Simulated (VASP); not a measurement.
# A VASP study of ZnPbN2 (RPBE): structure first, properties next, part 3 of 5

Wanted: the relaxed cell of ZnPbN2 and its properties. The cell is invented: it takes the structure of a Materials Project entry for ZnGeAs2 (space group 115 there), with some of its atoms replaced by other elements, volume scaled by an estimate. It may not be a known or stable phase.

VASP 6.6.1, plane waves and PAW; the level of theory is named at each step.

Still holding for the runs below: The electron count would fill whole bands, but the bands touch or overlap. That can be a semimetal, a small gap that the functional closes or, with several bands partly filled, an ordinary metal.

So far. Step 3 (Relaxing cell and atoms (RPBE)): It ends with a largest force of 0.001 eV/Å and a pressure of 0.03 GPa. Step 4 (Single point with fields (RPBE)): In this run the pressure is 0.03 GPa, small enough to go on; single stress components reach 0.10 GPa.

## 5. Band structure (RPBE)

Level of this step: RPBE; plane waves and PAW (Pb_d, Zn, N); invented cell (VASP).

Levels along the symmetry lines show where the bands peak and cross; KPOINTS_OPT computes them in the converged potential.

The input, INCAR:

```
SYSTEM = ZnPbN2
PREC = Accurate
ENCUT = 520
EDIFF = 1E-06
NELM = 100
ISMEAR = 0
SIGMA = 0.05
LREAL = .FALSE.
ALGO = Normal
GGA = RP
NBANDS = 32
LORBIT = 11
LWAVE = .FALSE.
LCHARG = .FALSE.
KPAR = 2
```

The input, POSCAR:

```
ZnPbN2
1.0
    3.5782474918      0.0000000000      0.0000000000
    0.0000000000      3.5782474918      0.0000000000
    0.0000000000      0.0000000000      4.8782635182
Pb Zn N
1 1 2
Direct
    0.0000000000      0.0000000000      0.5000000000
    0.5000000000      0.5000000000      0.0000000000
    0.5000000000      0.0000000000      0.7757815908
    0.0000000000      0.5000000000      0.2242184092
```

The input, KPOINTS:

```
Automatic mesh
0
Gamma
6 6 5
0 0 0
```

The input, KPOINTS_OPT:

```
Line mode
16
Line-mode
Reciprocal
  0.00000000   0.00000000   0.00000000 GAMMA
  0.00000000   0.50000000   0.00000000 X

  0.00000000   0.50000000   0.00000000 X
  0.50000000   0.50000000   0.00000000 M

  0.50000000   0.50000000   0.00000000 M
  0.00000000   0.00000000   0.00000000 GAMMA

  0.00000000   0.00000000   0.00000000 GAMMA
  0.00000000   0.00000000   0.50000000 Z

  0.00000000   0.00000000   0.50000000 Z
  0.00000000   0.50000000   0.50000000 R

  0.00000000   0.50000000   0.50000000 R
  0.50000000   0.50000000   0.50000000 A

  0.50000000   0.50000000   0.50000000 A
  0.00000000   0.00000000   0.50000000 Z

  0.00000000   0.50000000   0.00000000 X
  0.00000000   0.50000000   0.50000000 R

  0.50000000   0.50000000   0.00000000 M
  0.50000000   0.50000000   0.50000000 A
```

Potentials, in the order of the species: Pb_d, Zn and N (PBE family, release 64).

Started as:

```console
mpirun -np 2 vasp_std
```

What it wrote:

```text
[... set-up lines as in an earlier step ...]
 entering main loop
       N       E                     dE             d eps       ncg     rms          rms(c)
DAV:   1     0.361686393274E+03    0.36169E+03   -0.16903E+04  1920   0.146E+03
DAV:   2     0.214961654385E+02   -0.34019E+03   -0.31413E+03  1936   0.386E+02
DAV:   3    -0.195900378543E+02   -0.41086E+02   -0.40023E+02  2272   0.134E+02
DAV:   4    -0.211172081353E+02   -0.15272E+01   -0.15230E+01  2240   0.270E+01
DAV:   5    -0.211511434634E+02   -0.33935E-01   -0.33932E-01  2552   0.451E+00    0.112E+01
DAV:   6    -0.176763050125E+02    0.34748E+01   -0.51203E+00  3504   0.598E+01    0.563E+00
DAV:   7    -0.178424725143E+02   -0.16617E+00   -0.24405E+00  2176   0.108E+01    0.344E+00
DAV:   8    -0.178407034818E+02    0.17690E-02   -0.23653E-01  2944   0.407E+00    0.116E+00
DAV:   9    -0.178277599055E+02    0.12944E-01   -0.32132E-02  2896   0.190E+00    0.427E-01
DAV:  10    -0.178275969746E+02    0.16293E-03   -0.10950E-02  2600   0.805E-01    0.210E-01
DAV:  11    -0.178283222382E+02   -0.72526E-03   -0.25541E-03  2192   0.459E-01    0.147E-01
DAV:  12    -0.178283058497E+02    0.16388E-04   -0.17687E-04  2192   0.140E-01    0.516E-02
DAV:  13    -0.178283099863E+02   -0.41366E-05   -0.23344E-05  2360   0.429E-02    0.266E-02
DAV:  14    -0.178283088124E+02    0.11739E-05   -0.29983E-06  2136   0.174E-02    0.667E-03
DAV:  15    -0.178283084949E+02    0.31750E-06   -0.50846E-07  1800   0.460E-03
   1 F= -.17828308E+02 E0= -.17828091E+02  d E =-.434903E-03
 Start KPOINTS_OPT (optional k-point list driver)
k-point batch [1-30\144]
       N       E                     dE             ncg
DAV:   1     0.656239706186E+04   -0.18585E+05     1952
DAV:   2    -0.330938005163E+04   -0.98718E+04     1936
DAV:   3    -0.442737873073E+04   -0.11180E+04     2280
DAV:   4    -0.446613003262E+04   -0.38751E+02     2256
DAV:   5    -0.446703483140E+04   -0.90480E+00     2528
DAV:   6    -0.446706728366E+04   -0.32452E-01     2288
DAV:   7    -0.446706962227E+04   -0.23386E-02     2936
DAV:   8    -0.446706963610E+04   -0.13830E-04     2024
DAV:   9    -0.446706963658E+04   -0.47423E-06     1608
[...]
k-point batch [121-144\144]
       N       E                     dE             ncg
DAV:   1     0.119415601525E+05   -0.27421E+05     1608
DAV:   2     0.409884936063E+04   -0.78427E+04     1608
DAV:   3     0.322907671832E+04   -0.86977E+03     1864
DAV:   4     0.320045776647E+04   -0.28619E+02     1776
DAV:   5     0.319977179300E+04   -0.68597E+00     2136
DAV:   6     0.319975292064E+04   -0.18872E-01     1808
DAV:   7     0.319975153530E+04   -0.13853E-02     2344
DAV:   8     0.319975152496E+04   -0.10341E-04     1472
DAV:   9     0.319975152466E+04   -0.30553E-06     1272
```

Wall time 1.8 min (2 MPI ranks of AMD EPYC 7R43, shared host); peak memory 0.4 GiB.

OUTCAR, selected parts (step 5):

```text
   k-points           NKPTS =     30   k-points in BZ     NKDIM =     30   number of bands    NBANDS=     32

   NELECT =      36.0000    total number of electrons

 E-fermi :   4.3475

 k-point     1 :       0.0000    0.0000    0.0000
  band No.  band energies     occupation
    ...
     15       1.8282      2.00000
     16       3.3097      2.00000
     17       4.3247      1.48216
     18       4.3354      1.26902
     19       4.3354      1.26902
     20       7.3160      0.00000
     21       9.3477      0.00000
     22      12.3166      0.00000
     23      12.3166      0.00000
     24      13.3826      0.00000
    ...

  Total        0.0016298      0.0016298      0.0391674      0.0000000      0.0000000      0.0000000
  in kB        0.0418051      0.0418051      1.0046842      0.0000000      0.0000000      0.0000000
  external PRESSURE =       0.3627648 kB  Pullay stress =       0.0000000 kB

 POSITION                                       TOTAL-FORCE (eV/Angst)
 -----------------------------------------------------------------------------------
      0.00000      0.00000      2.43913         0.000000      0.000000      0.000000
      1.78912      1.78912      0.00000         0.000000     -0.000000      0.000000
      1.78912      0.00000      3.78447        -0.000000      0.000000      0.001490
      0.00000      1.78912      1.09380         0.000000      0.000000     -0.001490
 -----------------------------------------------------------------------------------
    total drift:                                0.000000      0.000000     -0.000000

  FREE ENERGIE OF THE ION-ELECTRON SYSTEM (eV)
  ---------------------------------------------------
  free  energy   TOTEN  =       -17.8283084949 eV

  energy  without entropy=      -17.8278735917  energy(sigma->0) =      -17.82809104

[... 8 parts as in an earlier step ...]

[... 8 further parts left out ...]
```

Spin-orbit coupling is off here; it can split and shift levels that hold much weight on Pb by tenths of an eV or more.

This step gave:

| Quantity | Value |
| --- | --- |
| bands | 32 |
| pressure | 0.03628 GPa |

Electronic bands along the path, in eV, zero at the Fermi level; # counts the bands kept in this run:

```csv
point,#8,#9,#10,#11,#12,#13,#14,#15
Γ,-2.52,-1.04,-0.02,-0.01,-0.01,2.97,5.00,7.97
0.53 of the way,-2.56,-1.99,-0.90,-0.24,1.23,4.31,5.00,7.43
X,-2.86,-2.32,-1.33,-0.68,2.07,4.60,5.96,6.32
0.53 of the way,-2.77,-2.27,-2.24,-1.60,2.46,3.70,4.32,7.50
M,-2.77,-2.36,-2.36,-1.64,2.56,2.85,2.85,7.37
0.47 of the way,-3.01,-2.71,-1.37,-1.13,1.99,4.36,4.94,7.42
Γ,-2.52,-1.04,-0.02,-0.01,-0.01,2.97,5.00,7.97
0.53 of the way,-2.16,-1.89,-0.43,-0.43,1.05,3.09,5.17,7.69
Z,-1.63,-1.63,-0.99,-0.99,1.91,2.90,5.69,6.50
0.53 of the way,-1.45,-1.39,-0.99,-0.81,1.50,3.76,5.49,7.13
R,-1.29,-1.10,-0.65,-0.56,0.67,3.43,6.36,6.64
0.47 of the way,-2.88,-2.02,-1.64,-1.02,2.19,4.70,5.68,6.42
A,-3.16,-3.16,-3.03,-2.13,3.21,5.02,5.02,7.99
0.47 of the way,-2.83,-2.70,-1.05,-0.74,2.14,5.32,5.64,5.81
Z,-1.63,-1.63,-0.99,-0.99,1.91,2.90,5.69,6.50
jump to X,-2.86,-2.32,-1.33,-0.68,2.07,4.60,5.96,6.32
0.47 of the way,-2.11,-1.41,-1.31,-0.67,1.53,4.10,6.14,6.36
R,-1.29,-1.10,-0.65,-0.56,0.67,3.43,6.36,6.64
jump to M,-2.77,-2.36,-2.36,-1.64,2.56,2.85,2.85,7.37
0.53 of the way,-2.93,-2.82,-2.82,-1.91,2.94,3.90,3.90,7.67
A,-3.16,-3.16,-3.03,-2.13,3.21,5.02,5.02,7.99
```

Of the projections kept (Pb, Zn, N), the largest for each band there, as a share of the weight inside these atoms' spheres; weight between the spheres isn't counted:

```csv
point,#8,#9,#10,#11,#12,#13,#14,#15
Γ,N 0.68,N 0.59,N 0.73,N 0.76,N 0.76,Pb 0.58,Zn 0.43,Pb 0.76
X,N 0.67,N 0.46,N 0.71,N 0.70,N 0.67,N 0.67,Pb 0.63,Zn 0.66
M,N 0.66,N 0.68,N 0.68,N 0.68,N 0.55,Pb 0.52,Pb 0.52,Zn 0.74
Γ,N 0.68,N 0.59,N 0.73,N 0.76,N 0.76,Pb 0.58,Zn 0.43,Pb 0.76
Z,N 0.73,N 0.73,N 0.64,N 0.64,N 0.78,N 0.47,Zn 0.62,Zn 0.57
R,N 0.73,N 0.74,N 0.71,N 0.70,N 0.51,Zn 0.48,N 0.62,N 0.68
```

There is no gap at this level: valence and conduction bands touch or overlap by little, or lie apart by less than the smearing. Semilocal levels underestimate gaps, so a small one may be lost here.

## 6. Density of states (RPBE)

A density of states needs more k-points than a total energy, and tetrahedra (ISMEAR = -5) or a smearing that fits the mesh; LORBIT projects the states on the PAW spheres. The mesh is finer than in the run before.

Edit INCAR of step 5 so:

```diff
@@ -5,3 +5,3 @@
 NELM = 100
-ISMEAR = 0
+ISMEAR = -5
 SIGMA = 0.05
@@ -15 +15,2 @@
 KPAR = 2
+NEDOS = 2001
```

POSCAR is that of step 5.

The input, KPOINTS:

```
Automatic mesh
0
Gamma
9 9 7
0 0 0
```

Started as:

```console
mpirun -np 2 vasp_std
```

What it wrote:

```text
[... set-up lines as in an earlier step ...]
 entering main loop
       N       E                     dE             d eps       ncg     rms          rms(c)
DAV:   1     0.362590145527E+03    0.36259E+03   -0.16882E+04  3880   0.145E+03
DAV:   2     0.210407592377E+02   -0.34155E+03   -0.31621E+03  3912   0.388E+02
DAV:   3    -0.196333934536E+02   -0.40674E+02   -0.39681E+02  4568   0.134E+02
DAV:   4    -0.211194349658E+02   -0.14860E+01   -0.14822E+01  4464   0.269E+01
DAV:   5    -0.211524716285E+02   -0.33037E-01   -0.33034E-01  5072   0.445E+00    0.112E+01
DAV:   6    -0.176752120938E+02    0.34773E+01   -0.50985E+00  7008   0.601E+01    0.561E+00
DAV:   7    -0.178459325192E+02   -0.17072E+00   -0.24771E+00  4344   0.108E+01    0.344E+00
DAV:   8    -0.178442008970E+02    0.17316E-02   -0.24011E-01  5928   0.411E+00    0.117E+00
DAV:   9    -0.178307304563E+02    0.13470E-01   -0.33169E-02  5848   0.192E+00    0.430E-01
DAV:  10    -0.178305395129E+02    0.19094E-03   -0.11197E-02  5096   0.807E-01    0.211E-01
DAV:  11    -0.178312750288E+02   -0.73552E-03   -0.25963E-03  4336   0.471E-01    0.150E-01
DAV:  12    -0.178312579104E+02    0.17118E-04   -0.18075E-04  4424   0.148E-01    0.521E-02
DAV:  13    -0.178312619132E+02   -0.40028E-05   -0.24690E-05  4656   0.450E-02    0.260E-02
DAV:  14    -0.178312607087E+02    0.12045E-05   -0.26252E-06  4352   0.159E-02    0.707E-03
DAV:  15    -0.178312603149E+02    0.39382E-06   -0.53735E-07  3576   0.556E-03
   1 F= -.17831260E+02 E0= -.17831260E+02  d E =0.000000E+00
```

Elapsed: 67 s, on 2 MPI ranks; peak memory 0.43 GiB.

OUTCAR, selected parts (step 6):

```text
   k-points           NKPTS =     60   k-points in BZ     NKDIM =     60   number of bands    NBANDS=     32

   NELECT =      36.0000    total number of electrons

 E-fermi :   4.3336

 k-point     1 :       0.0000    0.0000    0.0000
  band No.  band energies     occupation
    ...
     14       1.8267      2.00000
     15       1.8267      2.00000
     16       3.3090      2.00000
     17       4.3246      2.00000
     18       4.3336      2.00000
     19       4.3336      0.00000
     20       7.3157      0.00000
     21       9.3472      0.00000
     22      12.3165      0.00000
     23      12.3165      0.00000
    ...

  Total       -0.0059892     -0.0059892      0.0609891      0.0000000      0.0000000      0.0000000
  in kB       -0.1536299     -0.1536299      1.5644311      0.0000000      0.0000000      0.0000000
  external PRESSURE =       0.4190571 kB  Pullay stress =       0.0000000 kB

 POSITION                                       TOTAL-FORCE (eV/Angst)
 -----------------------------------------------------------------------------------
      0.00000      0.00000      2.43913         0.000000     -0.000000      0.000000
      1.78912      1.78912      0.00000        -0.000000      0.000000      0.000000
      1.78912      0.00000      3.78447         0.000000     -0.000000      0.003415
      0.00000      1.78912      1.09380        -0.000000     -0.000000     -0.003415
 -----------------------------------------------------------------------------------
    total drift:                                0.000000      0.000000      0.000000

  FREE ENERGIE OF THE ION-ELECTRON SYSTEM (eV)
  ---------------------------------------------------
  free  energy   TOTEN  =       -17.8312603149 eV

  energy  without entropy=      -17.8312603149  energy(sigma->0) =      -17.83126031

[... 6 parts as in an earlier step ...]

[... 10 further parts left out ...]
```

With tetrahedra the forces and stress of a metal are not exact derivatives of the energy.

Numbers from this step:

- irreducible k-points: 60
- Fermi energy: 4.334 eV
- pressure: 0.04191 GPa
- DOS at the Fermi level, one point of the energy grid: 0.001353 states/eV/cell

The density of states has structure finer than the step of the table below, so its rows give means over 1 eV, whole bins alone (the curve runs from -12.0 to 7.99 eV). Peaks (eV: height): total -5.6: 25.6, -5.4: 21.8, -5.2: 20.2, -5.1: 18.2; N p -5.6: 1.77, -2.4: 1.34, -1.7: 1.56, -0.7: 2.15; Zn d -5.6: 21.1, -5.4: 18.7, -5.2: 18.5, -5.1: 16.2; Pb p -5.6: 0.395, -2.9: 0.361, 6.8: 0.340, 7.6: 1.14; Pb s -7.5: 1.30, -6.9: 0.852, -5.0: 0.310, 1.8: 0.308.

States under -12.0 eV and over 8.0 eV are left out. Density of states against energy, zero at the Fermi level; means over each step; values in states/eV/cell:

```csv
energy (eV),total,N p,Zn d,Pb p,Pb s,Zn s,N s
-9,0,0,0,0,0,0,0
-8,0.406,0.0545,0.0191,0.00342,0.198,2.7e-4,0.0172
-7,1.59,0.193,0.220,0.0137,0.598,0.0151,0.124
-6,3.63,0.257,2.91,0.0402,0.0102,0.0393,0.00118
-5,6.86,0.240,5.90,0.0477,0.0928,0.0567,0.0471
-4,1.27,0.295,0.278,0.0518,0.0182,0.170,0.0315
-3,2.19,0.714,0.224,0.218,0.0256,0.0835,0.0345
-2,3.18,1.28,0.238,0.286,0.0216,0.0580,0.0412
-1,2.81,1.32,0.266,0.111,0.00991,0.0128,0.0147
0,0.497,0.257,0.0534,0.0137,0.00147,7.8e-4,0.00283
1,0.548,0.225,0.0117,0.0152,0.0731,0.00631,0.0336
2,1.22,0.535,0.0160,0.0261,0.202,0.00447,0.0535
3,0.397,0.119,0.00699,0.0328,0.0497,0.00211,0.0166
4,1.45,0.219,0.0255,0.204,0.0291,0.0809,0.102
5,1.74,0.355,0.0400,0.228,0.0652,0.0706,0.0528
6,0.759,0.176,0.0143,0.105,0.0145,0.0238,0.0120
7,1.87,0.361,0.0232,0.257,0.00990,0.310,0.0416
```

The finer mesh and the other smearing move the Fermi level by -0.01 eV from the 6×6×5 run, a small shift, which tests the Fermi level alone. Of the states within 0.3 eV of the Fermi level, the largest shares in the PAW spheres are N p 53 % and Zn d 11 %. The rest lies in smaller channels or between the spheres.

(Continued in part 4 of 5.)

[Lines on the potential files, build, host, timing and source positions are cut from VASP's logs without a mark.]

[Logs are printed without paths, hosts, clocks, repeated set-up lines and the standing remarks that a program may print on its own settings, such as how far it seeks lower states.]

[Hosts, paths, dates, database ids (printed as entryN), source tags and the programs' standing remarks are cut or masked in the printed files.]

[A measured line is paired with the nearest computed mode of its activity, which favours agreement.]

[In band tables of VASP the shares of atoms and orbitals are scaled to a sum of 1 inside the atoms' spheres.]
